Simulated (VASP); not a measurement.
Method: PBE GGA, VASP's PBE PAW potentials (set 64) (plane waves; VASP 6.6.1).

The input files of a VASP run:

**INCAR**
```
# general
SYSTEM  =  SSi215
PREC    =  Normal
ENCUT   =  400
LREAL   =  Auto   # projection in real space or not
LASPH   =  T
ISYM    =  0

# electronic loop
EDIFF   =  1E-5   # SCF stop (eV)
NELM    =  100   # most electronic steps
NELMIN  =  4
ALGO    =  Fast   # Davidson, then RMM-DIIS

# smearing
ISMEAR  =  0
SIGMA   =  0.05

# functional
GGA     =  PE   # PBE

# ions
IBRION  =  2   # conjugate gradients
NSW     =  50
ISIF    =  2   # forces and stress, cell fixed
EDIFFG  =  -0.03   # ionic stop

# output
LWAVE   =  F
LCHARG  =  F
```

KPOINTS:
```
Automatic mesh
0
Gamma
1 1 1
0 0 0
```

**POSCAR**
```
SSi215
1.0
 16.4056120506   0.0000000000   0.0000000000
  0.0000000000  16.4056120506   0.0000000000
  0.0000000000   0.0000000000  16.4056120506
Si S
215 1
Cartesian
 10.9370801689   0.0000000000   0.0000000000
 12.3042090379   1.3671288690   1.3671288690
 13.6713379070   2.7342741436   0.0000000000
 15.0384831816   4.1014030126   1.3671288690
 13.6713379070   0.0000000000   2.7342741436
 15.0384831816   1.3671288690   4.1014030126
  5.4685318817   0.0000000000   0.0000000000
  6.8356771563   1.3671288690   1.3671288690
  8.2028060253   2.7342741436   0.0000000000
  9.5699348943   4.1014030126   1.3671288690
 10.9370801689   5.4685318817   0.0000000000
 12.3042090379   6.8356771563   1.3671288690
 13.6713379070   8.2028060253   0.0000000000
 15.0384831816   9.5699348943   1.3671288690
  8.2028060253   0.0000000000   2.7342741436
  9.5699348943   1.3671288690   4.1014030126
 10.9370801689   2.7342741436   2.7342741436
 12.3042090379   4.1014030126   4.1014030126
 13.6713379070   5.4685318817   2.7342741436
 15.0384831816   6.8356771563   4.1014030126
 10.9370801689   0.0000000000   5.4685318817
 12.3042090379   1.3671288690   6.8356771563
 13.6713379070   2.7342741436   5.4685318817
 15.0384831816   4.1014030126   6.8356771563
 13.6713379070   0.0000000000   8.2028060253
 15.0384831816   1.3671288690   9.5699348943
  0.0000000000   0.0000000000   0.0000000000
  1.3671288690   1.3671288690   1.3671288690
  2.7342741436   2.7342741436   0.0000000000
  4.1014030126   4.1014030126   1.3671288690
  5.4685318817   5.4685318817   0.0000000000
  6.8356771563   6.8356771563   1.3671288690
  8.2028060253   8.2028060253   0.0000000000
  9.5699348943   9.5699348943   1.3671288690
 10.9370801689  10.9370801689   0.0000000000
 12.3042090379  12.3042090379   1.3671288690
 13.6713379070  13.6713379070   0.0000000000
 15.0384831816  15.0384831816   1.3671288690
  2.7342741436   0.0000000000   2.7342741436
  4.1014030126   1.3671288690   4.1014030126
  5.4685318817   2.7342741436   2.7342741436
  6.8356771563   4.1014030126   4.1014030126
  8.2028060253   5.4685318817   2.7342741436
  9.5699348943   6.8356771563   4.1014030126
 10.9370801689   8.2028060253   2.7342741436
 12.3042090379   9.5699348943   4.1014030126
 13.6713379070  10.9370801689   2.7342741436
 15.0384831816  12.3042090379   4.1014030126
  5.4685318817   0.0000000000   5.4685318817
  6.8356771563   1.3671288690   6.8356771563
  8.2028060253   2.7342741436   5.4685318817
  9.5699348943   4.1014030126   6.8356771563
 10.9370801689   5.4685318817   5.4685318817
 12.3042090379   6.8356771563   6.8356771563
 13.6713379070   8.2028060253   5.4685318817
 15.0384831816   9.5699348943   6.8356771563
  8.2028060253   0.0000000000   8.2028060253
  9.5699348943   1.3671288690   9.5699348943
 10.9370801689   2.7342741436   8.2028060253
 12.3042090379   4.1014030126   9.5699348943
 13.6713379070   5.4685318817   8.2028060253
 15.0384831816   6.8356771563   9.5699348943
 10.9370801689   0.0000000000  10.9370801689
 12.3042090379   1.3671288690  12.3042090379
 13.6713379070   2.7342741436  10.9370801689
 15.0384831816   4.1014030126  12.3042090379
 13.6713379070   0.0000000000  13.6713379070
 15.0384831816   1.3671288690  15.0384831816
  0.0000000000   5.4685318817   0.0000000000
  1.3671288690   6.8356771563   1.3671288690
  2.7342741436   8.2028060253   0.0000000000
  4.1014030126   9.5699348943   1.3671288690
  5.4685318817  10.9370801689   0.0000000000
  6.8356771563  12.3042090379   1.3671288690
  8.2028060253  13.6713379070   0.0000000000
  9.5699348943  15.0384831816   1.3671288690
  0.0000000000   2.7342741436   2.7342741436
  1.3671288690   4.1014030126   4.1014030126
  2.7342741436   5.4685318817   2.7342741436
  4.1014030126   6.8356771563   4.1014030126
  5.4685318817   8.2028060253   2.7342741436
  6.8356771563   9.5699348943   4.1014030126
  8.2028060253  10.9370801689   2.7342741436
  9.5699348943  12.3042090379   4.1014030126
 10.9370801689  13.6713379070   2.7342741436
 12.3042090379  15.0384831816   4.1014030126
  0.0000000000   0.0000000000   5.4685318817
  1.3671288690   1.3671288690   6.8356771563
  2.7342741436   2.7342741436   5.4685318817
  4.1014030126   4.1014030126   6.8356771563
  5.4250734153   5.4539636982   5.4872670906
  8.1936845050   8.2407522060   5.5047718787
  9.5699348943   9.5699348943   6.8356771563
 10.9370801689  10.9370801689   5.4685318817
 12.3042090379  12.3042090379   6.8356771563
 13.6713379070  13.6713379070   5.4685318817
 15.0384831816  15.0384831816   6.8356771563
  2.7342741436   0.0000000000   8.2028060253
  4.1014030126   1.3671288690   9.5699348943
  5.4685318817   2.7342741436   8.2028060253
  6.8356771563   4.1014030126   9.5699348943
  8.1927657907   5.4757175397   8.1644989212
  9.5699348943   6.8356771563   9.5699348943
 10.9370801689   8.2028060253   8.2028060253
 12.3042090379   9.5699348943   9.5699348943
 13.6713379070  10.9370801689   8.2028060253
 15.0384831816  12.3042090379   9.5699348943
  5.4685318817   0.0000000000  10.9370801689
  6.8356771563   1.3671288690  12.3042090379
  8.2028060253   2.7342741436  10.9370801689
  9.5699348943   4.1014030126  12.3042090379
 10.9370801689   5.4685318817  10.9370801689
 12.3042090379   6.8356771563  12.3042090379
 13.6713379070   8.2028060253  10.9370801689
 15.0384831816   9.5699348943  12.3042090379
  8.2028060253   0.0000000000  13.6713379070
  9.5699348943   1.3671288690  15.0384831816
 10.9370801689   2.7342741436  13.6713379070
 12.3042090379   4.1014030126  15.0384831816
 13.6713379070   5.4685318817  13.6713379070
 15.0384831816   6.8356771563  15.0384831816
  0.0000000000  10.9370801689   0.0000000000
  1.3671288690  12.3042090379   1.3671288690
  2.7342741436  13.6713379070   0.0000000000
  4.1014030126  15.0384831816   1.3671288690
  0.0000000000   8.2028060253   2.7342741436
  1.3671288690   9.5699348943   4.1014030126
  2.7342741436  10.9370801689   2.7342741436
  4.1014030126  12.3042090379   4.1014030126
  5.4685318817  13.6713379070   2.7342741436
  6.8356771563  15.0384831816   4.1014030126
  0.0000000000   5.4685318817   5.4685318817
  1.3671288690   6.8356771563   6.8356771563
  2.7342741436   8.2028060253   5.4685318817
  4.1014030126   9.5699348943   6.8356771563
  5.4685318817  10.9370801689   5.4685318817
  6.8356771563  12.3042090379   6.8356771563
  8.2028060253  13.6713379070   5.4685318817
  9.5699348943  15.0384831816   6.8356771563
  0.0000000000   2.7342741436   8.2028060253
  1.3671288690   4.1014030126   9.5699348943
  2.7342741436   5.4685318817   8.2028060253
  4.1014030126   6.8356771563   9.5699348943
  5.5152386592   8.2365523693   8.1758516047
  6.8356771563   9.5699348943   9.5699348943
  8.2028060253  10.9370801689   8.2028060253
  9.5699348943  12.3042090379   9.5699348943
 10.9370801689  13.6713379070   8.2028060253
 12.3042090379  15.0384831816   9.5699348943
  0.0000000000   0.0000000000  10.9370801689
  1.3671288690   1.3671288690  12.3042090379
  2.7342741436   2.7342741436  10.9370801689
  4.1014030126   4.1014030126  12.3042090379
  5.4685318817   5.4685318817  10.9370801689
  6.8356771563   6.8356771563  12.3042090379
  8.2028060253   8.2028060253  10.9370801689
  9.5699348943   9.5699348943  12.3042090379
 10.9370801689  10.9370801689  10.9370801689
 12.3042090379  12.3042090379  12.3042090379
 13.6713379070  13.6713379070  10.9370801689
 15.0384831816  15.0384831816  12.3042090379
  2.7342741436   0.0000000000  13.6713379070
  4.1014030126   1.3671288690  15.0384831816
  5.4685318817   2.7342741436  13.6713379070
  6.8356771563   4.1014030126  15.0384831816
  8.2028060253   5.4685318817  13.6713379070
  9.5699348943   6.8356771563  15.0384831816
 10.9370801689   8.2028060253  13.6713379070
 12.3042090379   9.5699348943  15.0384831816
 13.6713379070  10.9370801689  13.6713379070
 15.0384831816  12.3042090379  15.0384831816
  0.0000000000  13.6713379070   2.7342741436
  1.3671288690  15.0384831816   4.1014030126
  0.0000000000  10.9370801689   5.4685318817
  1.3671288690  12.3042090379   6.8356771563
  2.7342741436  13.6713379070   5.4685318817
  4.1014030126  15.0384831816   6.8356771563
  0.0000000000   8.2028060253   8.2028060253
  1.3671288690   9.5699348943   9.5699348943
  2.7342741436  10.9370801689   8.2028060253
  4.1014030126  12.3042090379   9.5699348943
  5.4685318817  13.6713379070   8.2028060253
  6.8356771563  15.0384831816   9.5699348943
  0.0000000000   5.4685318817  10.9370801689
  1.3671288690   6.8356771563  12.3042090379
  2.7342741436   8.2028060253  10.9370801689
  4.1014030126   9.5699348943  12.3042090379
  5.4685318817  10.9370801689  10.9370801689
  6.8356771563  12.3042090379  12.3042090379
  8.2028060253  13.6713379070  10.9370801689
  9.5699348943  15.0384831816  12.3042090379
  0.0000000000   2.7342741436  13.6713379070
  1.3671288690   4.1014030126  15.0384831816
  2.7342741436   5.4685318817  13.6713379070
  4.1014030126   6.8356771563  15.0384831816
  5.4685318817   8.2028060253  13.6713379070
  6.8356771563   9.5699348943  15.0384831816
  8.2028060253  10.9370801689  13.6713379070
  9.5699348943  12.3042090379  15.0384831816
 10.9370801689  13.6713379070  13.6713379070
 12.3042090379  15.0384831816  15.0384831816
  0.0000000000  13.6713379070   8.2028060253
  1.3671288690  15.0384831816   9.5699348943
  0.0000000000  10.9370801689  10.9370801689
  1.3671288690  12.3042090379  12.3042090379
  2.7342741436  13.6713379070  10.9370801689
  4.1014030126  15.0384831816  12.3042090379
  0.0000000000   8.2028060253  13.6713379070
  1.3671288690   9.5699348943  15.0384831816
  2.7342741436  10.9370801689  13.6713379070
  4.1014030126  12.3042090379  15.0384831816
  5.4685318817  13.6713379070  13.6713379070
  6.8356771563  15.0384831816  15.0384831816
  0.0000000000  13.6713379070  13.6713379070
  1.3671288690  15.0384831816  15.0384831816
  6.8100023734   6.8219784702   6.8434534164
```

POTCAR, in this order: Si S (PBE.64 set). Program: vasp_gam.

What will the output report for the number of irreducible k-points (NKPTS), largest plane-wave count, FFT grid (NGX, NGY, NGZ)?

| Item | Value |
|---|---|
| number of irreducible k-points (NKPTS) | 1 |
| largest plane-wave count | 40135 |
| FFT grid (NGX, NGY, NGZ) | 80 × 80 × 80 |

The cell is a supercell with a defect, built from Si (diamond): S_Si. The run is not spin-polarised, so no state with unpaired spins was tried.
